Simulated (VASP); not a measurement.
Set up this calculation in VASP 6.6.1, as the native input.

```yaml
Task: single point
Functional: PBEsol
Potentials_or_basis: VASP PAW PBE potentials, release 64 (Sr_sv, F, Tl_d, Cl)
Cutoff: 520 eV
k_mesh: 4 × 3 × 2
Occupations: fermi-dirac, width 0.05 eV
Spin: no spin polarisation
Dipole_correction: no
Further_INCAR_settings: ALGO = Normal; EDIFF = 1e-06; NBANDS = 36
```

The structure of Sr2TlClF2 (an interface model) lies in POSCAR:

```
Sr2TlClF2
1.0
    4.0305810000      0.0076760000     -0.0006670000
    0.0108560000      5.6933740000      0.0070300000
   -0.0012640000      0.0094270000      7.6146740000
Sr F Tl Cl
2 2 1 1
Direct
    0.7985023831      0.9958089328      0.1463889412
    0.4035166968      0.4635048432      0.4031168907
    0.8349933146      0.5489991143      0.2097494229
    0.3735426331      0.8823434518      0.4015507793
    0.1565302291      0.5989169623      0.7615585407
    0.6868768641      0.1366460304      0.7438820789
```

The cell was built by a generator and needn't be a form met in nature.

The input as run:

INCAR

```
  PREC = Accurate
  ENCUT = 520
  EDIFF = 1E-6
  ISMEAR = -1
  SIGMA = 0.05
  LREAL = False
  LASPH = True
  NELM = 100
  ALGO = Normal
  ISIF = 2
  LWAVE = False
  LCHARG = False
  GGA = PS
  NBANDS = 36
```

KPOINTS

```
Automatic mesh
0
Gamma
  4 3 2
```

Potentials or basis: VASP PAW PBE potentials, release 64 (Sr_sv, F, Tl_d, Cl).

Run with:

```console
$ cat potpaw_PBE.64/Sr_sv/POTCAR potpaw_PBE.64/F/POTCAR potpaw_PBE.64/Tl_d/POTCAR potpaw_PBE.64/Cl/POTCAR > POTCAR
$ mpirun -np 1 vasp_std > vasp.out
```

Results of the run:

```
Pressure               : -2.4 GPa
Largest force          : 1.360 eV/Å
Band gap on the k mesh : none (metal or under the smearing width)
```

Caveat: the k mesh is coarse (spacing up to 0.41 Å⁻¹), so the values aren't converged; the PAW data sets were made with another functional, which shifts forces and pressure a little.

It took 35 s on 1 thread of Intel(R) Xeon(R) 6975P-C (Granite Rapids) (shared host), peak memory 0.3 GiB.
